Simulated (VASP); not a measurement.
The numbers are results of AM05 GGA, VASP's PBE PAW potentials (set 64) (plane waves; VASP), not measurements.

Input for VASP

### KPOINTS
```
k-points along high-symmetry lines
10
Line-mode
Reciprocal
  0.000000   0.000000   0.000000 ! GAMMA
 -0.000000   0.500000   0.000000 ! M

 -0.000000   0.500000   0.000000 ! M
 -0.333333   0.666667   0.000000 ! K

 -0.333333   0.666667   0.000000 ! K
  0.000000   0.000000   0.000000 ! GAMMA

  0.000000   0.000000   0.000000 ! GAMMA
  0.000000   0.000000   0.500000 ! A

  0.000000   0.000000   0.500000 ! A
 -0.000000   0.500000   0.500000 ! L

 -0.000000   0.500000   0.500000 ! L
 -0.333333   0.666667   0.500000 ! H

 -0.333333   0.666667   0.500000 ! H
  0.000000   0.000000   0.500000 ! A

 -0.000000   0.500000   0.500000 ! L
 -0.000000   0.500000   0.000000 ! M

 -0.333333   0.666667   0.500000 ! H
 -0.333333   0.666667   0.000000 ! K
```

POSCAR:
```
Tl
1.0
  1.7304374875  -2.9972057506   0.0000000000
  1.7304374875   2.9972057506   0.0000000000
  0.0000000000   0.0000000000   5.5775080444
Tl
2
Cartesian
  1.7304374875   0.9990705817   1.3943770111
  1.7304374875  -0.9990705817   4.1831310333
```

### INCAR
```
! general
SYSTEM =Tl
PREC   =Accurate
ENCUT  =520   ! plane-wave cut-off (eV)
LREAL  =.FALSE.
LASPH  =.TRUE.
ICHARG =11

! electronic loop
EDIFF  =1E-7   ! SCF stop (eV)
NELM   =100   ! most electronic steps
ALGO   =Normal   ! blocked Davidson
LMAXMIX=4

! smearing
ISMEAR =0
SIGMA  =0.05   ! width (eV)

! functional
GGA    =AM   ! AM05

! output
LWAVE  =.FALSE.
LCHARG =.FALSE.
LORBIT =11   ! lm-projected
```

POTCAR, in this order: Tl_d (PBE.64 set). Program: vasp_std. Read from the step before: CHGCAR.

What VASP printed:

**OSZICAR**
```
       N       E                     dE             d eps       ncg     rms          rms(c)
DAV:   1     0.126003350604E+03    0.12600E+03   -0.14555E+04  3068   0.144E+03
DAV:   2    -0.320684114639E+01   -0.12921E+03   -0.12755E+03  3271   0.295E+02
DAV:   3    -0.526614947680E+01   -0.20593E+01   -0.20226E+01  3687   0.328E+01
DAV:   4    -0.527925193874E+01   -0.13102E-01   -0.13101E-01  3569   0.254E+00
DAV:   5    -0.527939655745E+01   -0.14462E-03   -0.14462E-03  3599   0.275E-01
DAV:   6    -0.527939911548E+01   -0.25580E-05   -0.25572E-05  3601   0.341E-02
DAV:   7    -0.527939916741E+01   -0.51929E-07   -0.52451E-07  3385   0.498E-03
   1 F= -.52793992E+01 E0= -.52789247E+01  d E =-.948965E-03
```

### OUTCAR
```
 val. band max:        5.7406105659   @ k =  -0.3333   0.6667   0.3333

 cond. band min:       5.7639754726   @ k =  -0.1852   0.3704   0.0000



 k-point     1 :       0.0000    0.0000    0.0000
  band No.  band energies     occupation
      1      -5.4386      2.00000
      2      -5.2253      2.00000
      3      -5.2010      2.00000
      4      -5.2010      2.00000
      5      -5.1505      2.00000
      6      -5.1505      2.00000
      7      -5.0757      2.00000
      8      -5.0757      2.00000
      9      -4.7586      2.00000
     10      -4.7586      2.00000
     11      -3.6558      2.00000
     12       1.1226      2.00000
     13       3.4895      2.00000
     14      14.3434      0.00000
     15      14.3435      0.00000
     16      16.3704      0.00000
     17      16.5068      0.00000

 k-point     2 :       0.0000    0.0556    0.0000
  band No.  band energies     occupation
      1      -5.4275      2.00000
      2      -5.2395      2.00000
      3      -5.1878      2.00000
      4      -5.1839      2.00000
      5      -5.1516      2.00000
      6      -5.1382      2.00000
      7      -5.0833      2.00000
      8      -5.0817      2.00000
      9      -4.7715      2.00000
     10      -4.7562      2.00000
     11      -3.5979      2.00000
     12       1.1598      2.00000
     13       3.5652      2.00000
     14      13.5642      0.00000
     15      14.0377      0.00000
     16      15.6386      0.00000
     17      16.5662      0.00000

 k-point     3 :       0.0000    0.1111    0.0000
  band No.  band energies     occupation
      1      -5.4027      2.00000
      2      -5.2581      2.00000
      3      -5.1645      2.00000
      4      -5.1496      2.00000
      5      -5.1422      2.00000
      6      -5.1062      2.00000
      7      -5.1025      2.00000
      8      -5.0984      2.00000
      9      -4.8067      2.00000
     10      -4.7498      2.00000
     11      -3.4220      2.00000
     12       1.2724      2.00000
...
```

The density is held fixed in this step, so its total energy and stress have no physical meaning. Unless said otherwise, spin-orbit coupling is left out, though it shifts the bands of the heavy elements here.

The crystal is Tl in the hcp structure. It was relaxed first. It is a metal: the "val. band max" and "cond. band min" above are only the filled and empty levels nearest the Fermi level among the k-points of the path, and their distance is no band gap.
